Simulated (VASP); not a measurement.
Level of theory: PBE GGA, VASP's PBE PAW potentials (set 64) (plane waves; VASP).

VASP ran on this input.

### POSCAR
```
Sn
1.0
  0.0000000000   2.9565314118   2.9565314118
  2.9565314118   0.0000000000   2.9565314118
  2.9565314118   2.9565314118   0.0000000000
Sn
2
Cartesian
  2.9565314118   2.9565314118   0.0000000000
  1.4782657059   1.4782657059   1.4782657059
```

**KPOINTS**
```
Automatic mesh
0
Gamma
8 8 8
0 0 0
```

**INCAR**
```
! general
SYSTEM  = Sn
PREC    = Accurate
ENCUT   = 500
LREAL   = .FALSE.
LASPH   = .TRUE.

! electronic loop
EDIFF   = 1E-6
NELM    = 100
ALGO    = Normal
LMAXMIX = 4

! smearing
ISMEAR  = 0
SIGMA   = 0.05

! functional
GGA     = PE

! ions
IBRION  = 2
NSW     = 40
ISIF    = 3
EDIFFG  = -0.02
PSTRESS = 300

! output
LWAVE   = .FALSE.
LCHARG  = .FALSE.
```

POTCAR, in this order: Sn_d (PBE.64 set). Program: vasp_std.

Task: Predict the energy per atom (σ→0), without the pressure–volume term.

Result: 
| Item | Value |
|---|---|
| energy per atom (σ→0) | -3.109 eV/atom |

**OSZICAR**
```
...
   2 F= 0.34499860E+01 E0= 0.34500941E+01  d E =0.114229E-03
       N       E                     dE             d eps       ncg     rms          rms(c)
DAV:   1    -0.621922779739E+01   -0.22525E-01   -0.30052E-02  1178   0.331E+00    0.207E-01
DAV:   2    -0.621807811766E+01    0.11497E-02   -0.19804E-03  1330   0.870E-01    0.917E-02
DAV:   3    -0.621780010573E+01    0.27801E-03   -0.76725E-04  1366   0.516E-01    0.152E-02
DAV:   4    -0.621777713370E+01    0.22972E-04   -0.45042E-05  1304   0.917E-02    0.335E-03
DAV:   5    -0.621777618045E+01    0.95325E-06   -0.11433E-06   580   0.202E-02
   3 F= 0.34498493E+01 E0= 0.34499484E+01  d E =-.224901E-04
```

The compound is Sn in the diamond structure, grey tin, stable below 13 °C at ambient pressure. This run relaxes it under an external pressure of 30 GPa, where the diamond structure is hypothetical: real tin takes denser, metallic structures there. Symmetry was kept, so distortions that lower it aren't found. F and E0 in the OSZICAR are for the whole cell and include the pressure–volume term, which the energy in the table leaves out.
